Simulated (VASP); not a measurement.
# Mo3WSe8 (Pmm2) in VASP: single point with r2SCAN

Aim: the single point of Mo3WSe8 with r2SCAN.

All numbers are computed with VASP 6.6.1; they aren't measurements. Logs are shortened: lines on timing, memory, paths and dates and some standing lists are left out, and cuts for length are marked.

## Step 1: The cell of the first run

The structure is orthorhombic, space group Pmm2 (No. 25). Conventional cell: a = 3.304 Å, b = 13.105 Å, c = 5.724 Å, α = 90.00°, β = 90.00°, γ = 90.00°. Within 3.4 Å of Mo (site symmetry mm2) lie 6 Se at 2.53 Å and 6 Mo at 3.30 Å. Within 3.4 Å of Mo (site symmetry mm2) lie 6 Se at 2.53 Å and 6 Mo at 3.30 Å. Within 3.4 Å of Mo (site symmetry mm2) lie 6 Se at 2.53 Å and 4 W at 3.29 to 3.32 Å and 2 Mo at 3.30 Å. W (site symmetry mm2) has 6 Se at 2.52 to 2.53 Å and 4 Mo at 3.29 to 3.32 Å and 2 W at 3.30 Å within 3.4 Å. Within 3.4 Å of Se (site symmetry m) lie 3 Mo at 2.53 Å and 7 Se at 3.30 to 3.32 Å. Se (site symmetry m) has 2 W at 2.53 Å and 1 Mo at 2.53 Å and 7 Se at 3.30 to 3.32 Å within 3.4 Å. Within 3.4 Å of Se (site symmetry m) lie 3 Mo at 2.53 Å and 7 Se at 3.30 to 3.31 Å. Se (site symmetry m) has 1 W at 2.52 Å and 2 Mo at 2.53 Å and 7 Se at 3.30 to 3.32 Å within 3.4 Å.

## Step 2: Single point, r2SCAN

Input file POSCAR:

```
Mo3WSe8
1.0
    3.3040598369      0.0000000000      0.0000000000
    0.0000000000     13.1047295005      0.0000000000
    0.0000000000      0.0000000000      5.7238957694
Mo W Se
3 1 8
Direct
    0.0000000000      0.5000000000      0.8333413797
    0.5000000000      0.5000000000      0.3333292797
    0.0000000000      0.0000000000      0.1677624476
    0.5000000000      0.0000000000      0.6654881948
    0.5000000000      0.6264822367      0.6666338763
    0.0000000000      0.1265616887      0.8332012855
    0.5000000000      0.3735177633      0.6666338763
    0.0000000000      0.8734383113      0.8332012855
    0.0000000000      0.6264737058      0.1666626767
    0.5000000000      0.1268367048      0.3335414957
    0.0000000000      0.3735262942      0.1666626767
    0.5000000000      0.8731632952      0.3335414957
```

Input file INCAR.step1:

```
SYSTEM = Mo3WSe8
PREC = Accurate
ENCUT = 550
ISMEAR = 0
SIGMA = 0.01
LREAL = .FALSE.
LASPH = .TRUE.
NELM = 120
NBANDS = 64
GGA = PE
ALGO = Normal
EDIFF = 1E-5
LWAVE = .TRUE.
LCHARG = .FALSE.
GGA_COMPAT = .FALSE.
```

Input file INCAR.step2:

```
SYSTEM = Mo3WSe8
PREC = Accurate
ENCUT = 550
EDIFF = 1E-6
ISMEAR = 0
SIGMA = 0.01
LREAL = .FALSE.
LASPH = .TRUE.
NELM = 120
ALGO = Normal
ISIF = 2
LWAVE = .FALSE.
LCHARG = .FALSE.
METAGGA = R2SCAN
LMIXTAU = .TRUE.
NBANDS = 64
ISTART = 1
GGA_COMPAT = .FALSE.
```

Input file KPOINTS:

```
regular mesh
0
G
  8 2 4
  0 0 0
```

Potentials or basis: VASP PAW PBE potentials, release 64 (Mo_sv, W_sv, Se).

Command:

```
> cat potpaw_PBE.64/Mo_sv/POTCAR potpaw_PBE.64/W_sv/POTCAR potpaw_PBE.64/Se/POTCAR > POTCAR
> cp INCAR.step1 INCAR
> mpirun -np 1 vasp_std > vasp.out
> cp INCAR.step2 INCAR
> mpirun -np 1 vasp_std > vasp.out
```

OUTCAR:

```text
SYSTEM = Mo3WSe8
   PREC = Accurate
   ENCUT = 550
   EDIFF = 1E-6
   ISMEAR = 0
   LREAL = .FALSE.
   LASPH = .TRUE.
   NELM = 120
   ISIF = 2
   METAGGA = R2SCAN
   ISTART = 1

 ion  position               nearest neighbor table
   1  0.000  0.500  0.833-   9 2.53  11 2.53   5 2.53   7 2.53   5 2.53   7 2.53   2 3.30   2 3.30
                             2 3.30   2 3.30
   2  0.500  0.500  0.333-   9 2.53  11 2.53   9 2.53  11 2.53   5 2.53   7 2.53   1 3.30   1 3.30
                             1 3.30   1 3.30
   3  0.000  0.000  0.168-  10 2.53  12 2.53  10 2.53  12 2.53   6 2.53   8 2.53   4 3.29   4 3.29
                             4 3.32   4 3.32
   4  0.500  0.000  0.665-  10 2.52  12 2.52   6 2.53   8 2.53   6 2.53   8 2.53   3 3.29   3 3.29
                             3 3.32   3 3.32
   5  0.500  0.626  0.667-   2 2.53   1 2.53   1 2.53
   6  0.000  0.127  0.833-   4 2.53   4 2.53   3 2.53
   7  0.500  0.374  0.667-   2 2.53   1 2.53   1 2.53
   8  0.000  0.873  0.833-   4 2.53   4 2.53   3 2.53
   9  0.000  0.626  0.167-   2 2.53   2 2.53   1 2.53
  10  0.500  0.127  0.334-   4 2.52   3 2.53   3 2.53
  11  0.000  0.374  0.167-   2 2.53   2 2.53   1 2.53
  12  0.500  0.873  0.334-   4 2.52   3 2.53   3 2.53

  LATTYP: Found a simple orthorhombic cell.
 ALAT       =     3.3040598369
 B/A-ratio  =     1.7323825996
 C/A-ratio  =     3.9662506575

  Lattice vectors:

 A1 = (  -3.3040598369,   0.0000000000,   0.0000000000)
 A2 = (   0.0000000000,   0.0000000000,   5.7238957694)
 A3 = (   0.0000000000,  13.1047295005,   0.0000000000)

Analysis of symmetry for initial positions (statically):
=====================================================================
 Subroutine PRICEL returns:
 Original cell was already a primitive cell.

 Routine SETGRP: Setting up the symmetry group for a
 simple orthorhombic supercell.

 Subroutine GETGRP returns: Found  4 space group operations
 (whereof  4 operations were pure point group operations)
 out of a pool of  8 trial point group operations.

The static configuration has the point symmetry C_2v.

Analysis of symmetry for dynamics (positions and initial velocities):
=====================================================================
 Subroutine PRICEL returns:
 Original cell was already a primitive cell.

 Routine SETGRP: Setting up the symmetry group for a
 simple orthorhombic supercell.

 Subroutine GETGRP returns: Found  4 space group operations
 (whereof  4 operations were pure point group operations)
 out of a pool of  8 trial point group operations.

The dynamic configuration has the point symmetry C_2v.

 Subroutine INISYM returns: Found  4 space group operations
 (whereof  4 operations are pure point group operations),
 and found     1 'primitive' translations

----------------------------------------------------------------------------------------

                                     Primitive cell

  volume of cell :     247.8379

  direct lattice vectors                    reciprocal lattice vectors
     3.304059837  0.000000000  0.000000000     0.302657957  0.000000000  0.000000000
     0.000000000 13.104729500  0.000000000     0.000000000  0.076308328  0.000000000
     0.000000000  0.000000000  5.723895769     0.000000000  0.000000000  0.174706186

  length of vectors
     3.304059837 13.104729500  5.723895769     0.302657957  0.076308328  0.174706186

  position of ions in fractional coordinates (direct lattice)
     0.000000000  0.500000000  0.833341380
     0.500000000  0.500000000  0.333329280
     0.000000000  0.000000000  0.167762448
     0.500000000  0.000000000  0.665488195
     0.500000000  0.626482237  0.666633876
     0.000000000  0.126561689  0.833201286
     0.500000000  0.373517763  0.666633876
     0.000000000  0.873438311  0.833201286
     0.000000000  0.626473706  0.166662677
     0.500000000  0.126836705  0.333541496
     0.000000000  0.373526294  0.166662677
     0.500000000  0.873163295  0.333541496

  ion indices of the primitive-cell ions
   primitive index   ion index
                 1           1
                 2           2
                 3           3
                 4           4
                 5           5
                 6           6
                 7           7
                 8           8
                 9           9
                10          10
                11          11
                12          12

----------------------------------------------------------------------------------------

 KPOINTS: regular mesh

Automatic generation of k-mesh.
 Grid dimensions read from file:
 generate k-points for:    8    2    4

 Generating k-lattice:

  Cartesian coordinates                     Fractional coordinates (reciprocal lattice)
     0.037832245  0.000000000  0.000000000     0.125000000  0.000000000  0.000000000
     0.000000000  0.038154164  0.000000000     0.000000000  0.500000000  0.000000000
     0.000000000  0.000000000  0.043676547     0.000000000  0.000000000  0.250000000

  Length of vectors
     0.037832245  0.038154164  0.043676547

  Shift w.r.t. Gamma in fractional coordinates (k-lattice)
     0.000000000  0.000000000  0.000000000

 Subroutine IBZKPT returns following result:
 ===========================================

 Found     30 irreducible k-points:

 Following reciprocal coordinates:
            Coordinates               Weight
  0.000000  0.000000  0.000000      1.000000
  0.125000  0.000000  0.000000      2.000000
  0.250000  0.000000  0.000000      2.000000
  0.375000  0.000000  0.000000      2.000000
  0.500000  0.000000  0.000000      1.000000
  0.000000  0.500000  0.000000      1.000000
[... 16 lines left out ...]
  0.250000  0.000000  0.500000      2.000000
  0.375000  0.000000  0.500000      2.000000
 [... further k-points ...]
   k-points           NKPTS =     30   k-points in BZ     NKDIM =     30   number of bands    NBANDS=     64
   number of dos      NEDOS =    301   number of ions     NIONS =     12
   total plane-waves  NPLWV = 134400
   dimension x,y,z NGX =    28 NGY =  100 NGZ =   48
   dimension x,y,z NGXF=    56 NGYF=  200 NGZF=   96
   ions per type =               3   1   8
   NGX,Y,Z   is equivalent  to a cutoff of  14.09, 12.69, 13.94 a.u.
   NGXF,Y,Z  is equivalent  to a cutoff of  28.18, 25.37, 27.88 a.u.
 SYSTEM =  Mo3WSe8
   PREC   = accura    normal or accurate (medium, high low for compatibility)
   ISTART =      1    job   : 0-new  1-cont  2-samecut
   ICHARG =      0    charge: 1-file 2-atom 10-const
   ISPIN  =      1    spin polarized calculation?
   LNONCOLLINEAR =      F non collinear calculations
   LSORBIT =      F    spin-orbit coupling
   LASPH  =      T    aspherical Exc in radial PAW
   ENCUT  =  550.0 eV  40.42 Ry    6.36 a.u.   6.32 25.06 10.95*2*pi/ulx,y,z
   NELM   =    120;   NELMIN=  2; NELMDL=  0     # of ELM steps
   EDIFF  = 0.1E-05   stopping-criterion for ELM
   LREAL  =      F    real-space projection
   EDIFFG = 0.1E-04   stopping-criterion for IOM
   NSW    =      0    number of steps for IOM
   IBRION =     -1    ionic relax: 0-MD 1-quasi-New 2-CG
   NFREE  =      0    steps in history (QN), initial steepest desc. (CG)
   ISIF   =      2    stress and relaxation
   ISYM   =      2    0-nonsym 1-usesym 2-fastsym
   POTIM  = 0.5000    time-step for ionic-motion
   TEBEG  =    0.0;   TEEND  =   0.0 temperature during run
   PSTRESS=    0.0 pullay stress
   NELECT =     104.0000    total number of electrons
   NUPDOWN=      -1.0000    fix difference up-down
   EMIN   =  10.00;   EMAX   =-10.00  energy-range for DOS
   EFERMI =   0.00;   METHOD = LEGACY
   ISMEAR =     0;   SIGMA  =   0.01  broadening in eV -4-tet -1-fermi 0-gaus
   EFERMI_NEDOS =   21; number of points for ismear=-14 and -15
   IALGO  =     38    algorithm
   IMIX   =      4    mixing-type and parameters
     AMIX     =   0.40;   BMIX     =  1.00
     AMIX_MAG =   1.60;   BMIX_MAG =  1.00
  volume/ion in A,a.u.               =      20.65       139.37
  Fermi-wavevector in a.u.,A,eV,Ry     =   1.225641  2.316126 20.438625  1.502197
  Thomas-Fermi vector in A             =   2.360672
   LORBIT       =      0    0 simple, 1 ext, 2 COOP (PROOUT), +10 PAW based schemes
   METAGGA = R2SCAN    functional components
   LHFCALC =     F    Hartree Fock is set to
   AEXX    =    0.0000 exact exchange contribution
   IVDW    =     0    specifies the selected vdW correction
   LEPSILON=     F    determine dielectric tensor
   LRPA    =     F    only Hartree local field effects (RPA)
 non-spin polarized calculation
 Gauss-broadening in eV      SIGMA  =   0.01
  energy-cutoff  :      550.00
  volume of cell :      247.84
 maximum number of plane-waves:      7296
 NGX is ok and might be reduce to    28
   NGX = 13   NGY = 51   NGZ = 21

 number of electron     103.9999997 magnetization

 Free energy of the ion-electron system (eV)
  ---------------------------------------------------
  ext. energy  EPLUGINS =         0.00000000
  ---------------------------------------------------
  free energy    TOTEN  =      -252.59700521 eV

  energy without entropy =     -252.59700521  energy(sigma->0) =     -252.59700521

 E-fermi :   6.1451     XC(G=0): -11.1837

 val. band max:        5.9711487930   @ k =   0.0000   0.0000   0.0000
 cond. band min:       7.0053087118   @ k =   0.3750   0.0000   0.0000
 fundamental gap:      1.0341599188
 Fermi energy:         6.1450936105

 k-point     1 :       0.0000    0.0000    0.0000
  band No.  band energies     occupation
      1     -70.3081      2.00000
      2     -57.2257      2.00000
      3     -57.2000      2.00000
      4     -57.1443      2.00000
      5     -33.9143      2.00000
      6     -33.8750      2.00000
[... 56 lines left out ...]
     63       8.9592      0.00000
     64       9.0368      0.00000

 k-point     2 :       0.1250    0.0000    0.0000
  band No.  band energies     occupation
      1     -70.3072      2.00000
      2     -57.2228      2.00000
      3     -57.1991      2.00000
      4     -57.1424      2.00000
      5     -33.9113      2.00000
      6     -33.8715      2.00000
[... 56 lines left out ...]
     63       8.7993      0.00000
     64       8.8920      0.00000

 k-point     3 :       0.2500    0.0000    0.0000
  band No.  band energies     occupation
      1     -70.3053      2.00000
      2     -57.2155      2.00000
      3     -57.1973      2.00000
      4     -57.1378      2.00000
      5     -33.9055      2.00000
      6     -33.8902      2.00000
[... 1396 lines left out ...]
     63       8.8492      0.00000
     64       9.0650      0.00000

 k-point    24 :       0.3750    0.0000    0.5000
  band No.  band energies     occupation
      1     -70.3033      2.00000
      2     -57.2021      2.00000
      3     -57.2016      2.00000
      4     -57.1333      2.00000
      5     -33.9516      2.00000
      6     -33.8967      2.00000
[... 56 lines left out ...]
     63       9.4348      0.00000
     64       9.5599      0.00000

 [... further k-points ...]

------------------------ aborting loop because EDIFF is reached ----------------------------------------

  FORCE on cell =-STRESS in cart. coord.  units (eV):
  Direction    XX          YY          ZZ          XY          YZ          ZX
  --------------------------------------------------------------------------------------
  -------------------------------------------------------------------------------------
  Total        2.4096900      2.3245102      2.4114193      0.0000000      0.0000000      0.0000000
  in kB       15.5777269     15.0270715     15.5889061      0.0000000      0.0000000      0.0000000
  external PRESSURE =      15.3979015 kB  Pullay stress =       0.0000000 kB

 VOLUME and BASIS-vectors are now :
 -----------------------------------------------------------------------------
  energy-cutoff  :      550.00
  volume of cell :      247.84
      direct lattice vectors                 reciprocal lattice vectors
     3.304059837  0.000000000  0.000000000     0.302657957  0.000000000  0.000000000
     0.000000000 13.104729500  0.000000000     0.000000000  0.076308328  0.000000000
     0.000000000  0.000000000  5.723895769     0.000000000  0.000000000  0.174706186

 POSITION                                       TOTAL-FORCE (eV/Angst)
 -----------------------------------------------------------------------------------
      0.00000      6.55236      4.76996         0.000000      0.000000     -0.000164
      1.65203      6.55236      1.90794         0.000000      0.000000      0.000278
      0.00000      0.00000      0.96025         0.000000      0.000000     -0.000281
      1.65203      0.00000      3.80919         0.000000      0.000000     -0.000622
      1.65203      8.20988      3.81574         0.000000     -0.001465      0.000227
      0.00000      1.65856      4.76916         0.000000      0.004016      0.004121
      1.65203      4.89485      3.81574         0.000000      0.001465      0.000227
      0.00000     11.44617      4.76916         0.000000     -0.004016      0.004121
      0.00000      8.20977      0.95396         0.000000     -0.001232     -0.000285
      1.65203      1.66216      1.90916         0.000000      0.002006     -0.003669
      0.00000      4.89496      0.95396         0.000000      0.001232     -0.000285
      1.65203     11.44257      1.90916        -0.000000     -0.002006     -0.003669
 -----------------------------------------------------------------------------------
    total drift:                                0.000000      0.000000     -0.000058

  FREE ENERGIE OF THE ION-ELECTRON SYSTEM (eV)
  ---------------------------------------------------
  free  energy   TOTEN  =      -252.5970052129 eV

  energy  without entropy=     -252.5970052129  energy(sigma->0) =     -252.59700521
```

Wall time 19 min (1 thread of AMD EPYC 9R45 (Zen 5), shared host); peak memory 0.62 GiB.

Results:

```yaml
Free_energy: -252.5970 eV
Pressure: 1.5 GPa
Largest_force: 0.006 eV/Å
Band_gap_on_the_k_mesh: 1.03 eV (least direct gap 1.37 eV)
```

Forces on the atoms (eV/Å):
```
Mo   0.000  0.000  0.000
Mo   0.000  0.000  0.000
Mo   0.000  0.000  0.000
W    0.000  0.000 -0.001
Se   0.000 -0.001  0.000
Se   0.000  0.004  0.004
Se   0.000  0.001  0.000
Se   0.000 -0.004  0.004
Se   0.000 -0.001  0.000
Se   0.000  0.002 -0.004
Se   0.000  0.001  0.000
Se   0.000 -0.002 -0.004
```

Caveat: the PAW data sets were made with another functional, which shifts forces and pressure a little; spin-orbit coupling is left out, which moves the levels of the heavy elements. A k mesh can miss the band edges.
